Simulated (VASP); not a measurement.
# Gap, carriers and strain in Be2Ge, part 3 of 3

Wanted: where the band edges of Be2Ge lie, how heavy the carriers are and how strain moves the gap. The cell is generated by rule, not measured, and may not be a known phase.

VASP 6.6.1, plane waves and PAW; the level of theory is named at each step.

Still holding for the runs below: The k-mesh is coarse for a metal.

So far. Step 3 (Bands on a dense mesh): At 7.6 GPa the cell is away from the equilibrium volume of this level: left free, it would expand. Step 5 (Orbitals for bands with HSE06): The run ends at a pressure of 9.75 GPa.

The structure was built from a prototype and need not be the compound's stable phase.

## Step 6: Bands with HSE06

This step: HSE06; plane waves and PAW (Ge_d, Be); invented cell (VASP 6.6.1).

A quarter of screened exact exchange corrects much of the semilocal gap error; its cost forces a coarser mesh.

INCAR

```
SYSTEM = Be2Ge
PREC = Accurate
ENCUT = 410
EDIFF = 1E-06
NELM = 100
ISMEAR = 0
SIGMA = 0.02
LREAL = .FALSE.
ALGO = Normal
LHFCALC = .TRUE.
AEXX = 0.25
GGA = PE
HFSCREEN = 0.2
LASPH = .TRUE.
NBANDS = 15
PRECFOCK = Fast
LORBIT = 11
LWAVE = .FALSE.
LCHARG = .FALSE.
KPAR = 4
ISIF = 2
```

POSCAR

```
Be2Ge
1.0
    0.0000000000      2.6046600000      2.6046600000
    2.6046600000      0.0000000000      2.6046600000
    2.6046600000      2.6046600000      0.0000000000
Ge Be
1 2
Direct
    0.0000000000      0.0000000000      0.0000000000
    0.2500000000      0.2500000000      0.2500000000
    0.7500000000      0.7500000000      0.7500000000
```

KPOINTS

```
Automatic mesh
0
Gamma
6 6 6
0 0 0
```

KPOINTS_OPT

```
Line mode
8
Line-mode
Reciprocal
  0.00000000   0.00000000   0.00000000 GAMMA
  0.50000000   0.00000000   0.50000000 X

  0.50000000   0.00000000   0.50000000 X
  0.50000000   0.25000000   0.75000000 W

  0.50000000   0.25000000   0.75000000 W
  0.37500000   0.37500000   0.75000000 K

  0.37500000   0.37500000   0.75000000 K
  0.00000000   0.00000000   0.00000000 GAMMA

  0.00000000   0.00000000   0.00000000 GAMMA
  0.50000000   0.50000000   0.50000000 L

  0.50000000   0.50000000   0.50000000 L
  0.62500000   0.25000000   0.62500000 U

  0.62500000   0.25000000   0.62500000 U
  0.50000000   0.25000000   0.75000000 W

  0.50000000   0.25000000   0.75000000 W
  0.50000000   0.50000000   0.50000000 L

  0.50000000   0.50000000   0.50000000 L
  0.37500000   0.37500000   0.75000000 K

  0.62500000   0.25000000   0.62500000 U
  0.50000000   0.00000000   0.50000000 X
```

Potentials, in the order of the species: Ge_d and Be (PBE family, release 64).

The WAVECAR or CHGCAR of an earlier step is read.

The run is started by

```console
$ mpirun -np 4 vasp_std
```

Log:

```text
[banner, memory and clock lines left out]
running    4 mpi-ranks, on    1 nodes
 distrk:  each k-point on    1 cores,    4 groups
 distr:  one band on    1 cores,    1 groups

 POSCAR found type information on POSCAR GeBe
 POSCAR found :  2 types and       3 ions
 LDA part: xc-table for (Slater+PW92), standard interpolation
 found WAVECAR, reading the header
 POSCAR, INCAR and KPOINTS ok, starting setup
 FFT: planning ... GRIDC
 FFT: planning ... GRID_SOFT
 FFT: planning ... GRID
 reading WAVECAR
 the WAVECAR file was read successfully
 initial charge from wavefunction
 entering main loop
       N       E                     dE             d eps       ncg     rms          rms(c)
DAV:   1    -0.121757172485E+02   -0.12176E+02   -0.49621E-01   593   0.126E+01    0.706E-01
DAV:   2    -0.121688572291E+02    0.68600E-02   -0.21762E-02   621   0.282E+00    0.530E-01
DAV:   3    -0.121675304413E+02    0.13268E-02   -0.41102E-03   627   0.123E+00    0.354E-01
DAV:   4    -0.121674475583E+02    0.82883E-04   -0.43169E-04   696   0.317E-01    0.223E-01
DAV:   5    -0.121674132839E+02    0.34274E-04   -0.22218E-05   642   0.638E-02    0.135E-01
DAV:   6    -0.121673985523E+02    0.14732E-04   -0.55371E-06   606   0.193E-02    0.809E-02
DAV:   7    -0.121673930879E+02    0.54644E-05   -0.21666E-06   620   0.100E-02    0.480E-02
DAV:   8    -0.121673909191E+02    0.21687E-05   -0.63395E-07   373   0.584E-03    0.285E-02
DAV:   9    -0.121673901168E+02    0.80234E-06   -0.22937E-07   324   0.354E-03
   1 F= -.12167390E+02 E0= -.12167390E+02  d E =-.293444E-07
 Start KPOINTS_OPT (optional k-point list driver)
k-point batch [1-16\80]
       N       E                     dE             ncg
DAV:   1    -0.150352017460E+04   -0.90462E+04      508
DAV:   2    -0.308539096974E+04   -0.15819E+04      529
DAV:   3    -0.325887536841E+04   -0.17348E+03      627
DAV:   4    -0.326398616145E+04   -0.51108E+01      634
DAV:   5    -0.326406957480E+04   -0.83413E-01      669
DAV:   6    -0.326407138585E+04   -0.18111E-02      641
DAV:   7    -0.326407143802E+04   -0.52170E-04      628
DAV:   8    -0.326407143973E+04   -0.17033E-05      541
DAV:   9    -0.326407143985E+04   -0.12102E-06      492
[...]
k-point batch [65-80\80]
       N       E                     dE             ncg
DAV:   1    -0.160489922415E+04   -0.11784E+05      529
DAV:   2    -0.316426481951E+04   -0.15594E+04      522
DAV:   3    -0.333278435257E+04   -0.16852E+03      564
DAV:   4    -0.333755912968E+04   -0.47748E+01      648
DAV:   5    -0.333762923690E+04   -0.70107E-01      690
DAV:   6    -0.333763077470E+04   -0.15378E-02      690
DAV:   7    -0.333763082224E+04   -0.47536E-04      683
DAV:   8    -0.333763082396E+04   -0.17281E-05      611
DAV:   9    -0.333763082410E+04   -0.13643E-06      527
```

The job ended after 5.1 min (4 MPI ranks of Intel Xeon 6975P-C (Granite Rapids), shared host; peak memory 1.1 GiB).

From OUTCAR (step 6):

```text
   k-points           NKPTS =     16   k-points in BZ     NKDIM =    216   number of bands    NBANDS=     15

   NELECT =      18.0000    total number of electrons

  exchange ACFDT corr.  =         0.00000000  see jH, gK, PRB 81, 115126

 E-fermi :   7.6382

 k-point     1 :       0.0000    0.0000    0.0000
  band No.  band energies     occupation
    ...
      2     -20.9149      2.00000
      3     -20.9149      2.00000
      4     -20.8673      2.00000
      5     -20.8673      2.00000
      6      -7.7209      2.00000
      7       7.9547      0.00000
      8       7.9547      0.00000
      9       7.9547      0.00000
     10       8.2045      0.00000
     11       8.2045      0.00000
    ...

  Total        1.9689535      1.9689535      1.9689535     -0.0000000      0.0000000     -0.0000000
  in kB       89.2612439     89.2612439     89.2612439     -0.0000000      0.0000000     -0.0000000
  external PRESSURE =      89.2612439 kB  Pullay stress =       0.0000000 kB

 POSITION                                       TOTAL-FORCE (eV/Angst)
 -----------------------------------------------------------------------------------
      0.00000      0.00000      0.00000         0.000000      0.000000      0.000000
      1.30233      1.30233      1.30233        -0.000000     -0.000000     -0.000000
      3.90699      3.90699      3.90699         0.000000      0.000000      0.000000
 -----------------------------------------------------------------------------------
    total drift:                                0.000001      0.000002      0.000001

  FREE ENERGIE OF THE ION-ELECTRON SYSTEM (eV)
  ---------------------------------------------------
  free  energy   TOTEN  =       -12.1673901168 eV

  energy  without entropy=      -12.1673900874  energy(sigma->0) =      -12.16739010

[... 7 parts as in an earlier step ...]

[... 9 further parts left out ...]
```

This step gave:

| Quantity | Value |
| --- | --- |
| SCF cycles | 9 |
| free energy (TOTEN) | -12.17 eV |
| Fermi energy | 7.638 eV |
| pressure | 8.926 GPa |

The electronic bands at the labelled points (eV, zero at the Fermi level; # counts the bands kept):

```csv
point,#1,#2,#3,#4,#5,#6,#7
Γ,0.32,0.32,0.32,0.57,0.57,0.57,5.78
0.43 of the way,-3.43,-3.43,-3.14,0.35,2.57,5.08,5.08
X,-8.41,-5.43,-5.43,-0.06,0.06,9.15,9.15
0.43 of the way,-8.20,-5.98,-5.97,0.99,1.18,7.53,9.31
W,-7.29,-7.29,-6.68,3.95,3.95,4.95,5.14
0.43 of the way,-7.65,-7.38,-5.83,2.06,4.22,5.27,6.88
K,-7.83,-7.56,-4.72,0.46,4.01,6.52,8.31
0.43 of the way,-6.39,-5.37,-2.06,2.10,2.63,5.66,5.86
Γ,0.32,0.32,0.32,0.57,0.57,0.57,5.78
0.57 of the way,-6.48,-1.90,-1.90,2.08,2.08,2.83,6.45
L,-9.50,-2.40,-2.40,1.50,1.50,2.88,6.28
0.57 of the way,-8.88,-5.46,-3.78,1.03,4.02,5.66,6.94
U,-7.83,-7.56,-4.72,0.46,4.01,6.52,8.31
0.43 of the way,-7.73,-7.45,-5.43,1.44,4.13,5.70,7.55
W,-7.29,-7.29,-6.68,3.95,3.95,4.95,5.14
0.57 of the way,-9.03,-4.76,-3.85,2.09,2.43,5.43,7.66
L,-9.50,-2.40,-2.40,1.50,1.50,2.88,6.28
0.43 of the way,-9.15,-4.47,-3.34,1.26,3.10,4.69,7.42
K,-7.83,-7.56,-4.72,0.46,4.01,6.52,8.31
jump to U,-7.83,-7.56,-4.72,0.46,4.01,6.52,8.31
0.43 of the way,-8.22,-6.49,-5.19,0.16,1.63,8.00,8.85
X,-8.41,-5.43,-5.43,-0.06,0.06,9.15,9.15
```

Of the projections kept (Ge, Be), the largest for each band there; the rest of the weight can lie on other orbitals:

```csv
point,#1,#2,#3,#4,#5,#6,#7
Γ,Ge 0.86,Ge 0.86,Ge 0.86,Be 0.79,Be 0.79,Be 0.79,Ge 0.82
X,Be 0.56,Ge 0.50,Ge 0.50,Ge 0.71,Be 0.78,Be 0.83,Be 0.83
W,Be 0.55,Be 0.55,Be 0.54,Be 0.77,Be 0.77,Ge 1.00,Be 0.52
K,Be 0.55,Be 0.55,Ge 0.52,Be 0.65,Be 0.56,Be 0.82,Be 0.75
Γ,Ge 0.86,Ge 0.86,Ge 0.86,Be 0.79,Be 0.79,Be 0.79,Ge 0.82
L,Be 0.57,Ge 0.61,Ge 0.61,Be 0.76,Be 0.76,Be 0.54,Be 0.94
```

The electronic bands as a text plot (rows in eV, shown from -8.0 to 4.1 only):

```
    3.8 |  *         *  ** *               *   *  **       *
    3.3 |            **        *          * *      **  * **   *
    2.8 |                   **       *****       *  *   *
    2.3 |   *               ****    **     *         **
    1.8 | *         *  *      * ** ** *** *           ** *
    1.3 |    **    *       *   *   *     ****   *      ****
    0.8 |*     *   *    * *     ***          **            *** *
    0.3 |******** *      *      ***            *              ***
   -0.2 | *      *             *   *                            *
   -0.7 |
   -1.2 | *                   * ** **
   -1.7 |  *                         **
   -2.2 |  *                **         ***              *
   -2.7 |                      *          **           * *
   -3.2 |   *              *   *    *       *         *   *
   -3.7 |                                  *         **    *
   -4.2 |    **           *   *              *              *
   -4.7 |    ***         *    *      *      * **     *    *  **
   -5.2 |       **      *   **                  *   *      *   **
   -5.7 |         **   *                                        *
   -6.2 |      *    *      ***        *      *   * *        *  *
   -6.7 |            **                           * *
   -7.2 |             **  **                  * ****         **
   -7.7 |       *    * ****            *       *** *          *
         Γ       X    W  K        Γ      L     U  W     L   K|U X
```

Of the bands kept, 4 cross the Fermi level on this path.

## Step 7: Outcome

```yaml
gap_pbesol: none
gap_with_spin_orbit_coupling: none
gap_hse06_without_spin_orbit_coupling: none
```

In words: At this level the bands overlap or touch. Masses were not obtained, since there is no gap at this level. The strain response was not obtained, since there is no gap at this level.

[Lines on the potential files, build, host, timing and source positions are cut from VASP's logs without a mark.]

[Logs are printed without paths, hosts, clocks, repeated set-up lines and the standing remarks that a program may print on its own settings, such as how far it seeks lower states.]

[Hosts, paths, dates, database ids (printed as entryN), source tags and the programs' standing remarks are cut or masked in the printed files.]

[In band tables of VASP the shares of atoms and orbitals are scaled to a sum of 1 inside the atoms' spheres.]
